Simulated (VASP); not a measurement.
These are LDA (Ceperley-Alder, Perdew-Zunger), VASP's LDA PAW potentials (set 64) (plane waves; VASP) values and carry that method's errors.

VASP input:

File KPOINTS:
```
kpoints
0
gamma
 14 14 8
0 0 0
```

**INCAR**
```
ALGO = Normal
EDIFF = 1E-6
EDIFFG = -0.01
ENCUT = 520
IBRION = 2
ISIF = 3
ISMEAR = 1
LASPH = .TRUE.
LCHARG = .FALSE.
LMAXMIX = 4
LREAL = .FALSE.
LWAVE = .FALSE.
NELM = 100
NSW = 60
PREC = Accurate
SIGMA = 0.1
SYSTEM = Tc
```

**POSCAR**
```
Tc
1.0
  1.3540582612  -2.3452980846   0.0000000000
  1.3540582612   2.3452980846   0.0000000000
  0.0000000000   0.0000000000   4.3349370182
Tc
2
Cart
  1.3540582612   0.7817675917   1.0837342545
  1.3540582612  -0.7817675917   3.2512027636
```

POTCAR, in this order: Tc_pv (LDA.64 set). Program: vasp_std.

Estimate the energy per atom (σ→0) and band gap (on the k-mesh).

```json
{
 "energy per atom (σ→0)": "-11736 meV/atom",
 "band gap (on the k-mesh)": "none (metal, semimetal or under 0.01 eV)"
}
```

**OSZICAR**
```
...
DAV:  11    -0.234712626104E+02   -0.24655E-07   -0.26887E-07  2220   0.518E-03
   1 F= -.23471263E+02 E0= -.23471032E+02  d E =-.234713E+02
       N       E                     dE             d eps       ncg     rms          rms(c)
DAV:   1    -0.234714853229E+02   -0.22274E-03   -0.97010E-03  4090   0.865E-01    0.860E-02
DAV:   2    -0.234713045148E+02    0.18081E-03   -0.31665E-04  4346   0.157E-01    0.349E-02
DAV:   3    -0.234712681102E+02    0.36405E-04   -0.12574E-04  4597   0.802E-02    0.810E-03
DAV:   4    -0.234712683232E+02   -0.21296E-06   -0.36342E-06  3854   0.205E-02
   2 F= -.23471268E+02 E0= -.23471034E+02  d E =-.571281E-05
```

The compound is Tc in the hcp structure. This run relaxes it. Symmetry was kept, so distortions that lower it aren't found. The start is the result of an earlier pass.
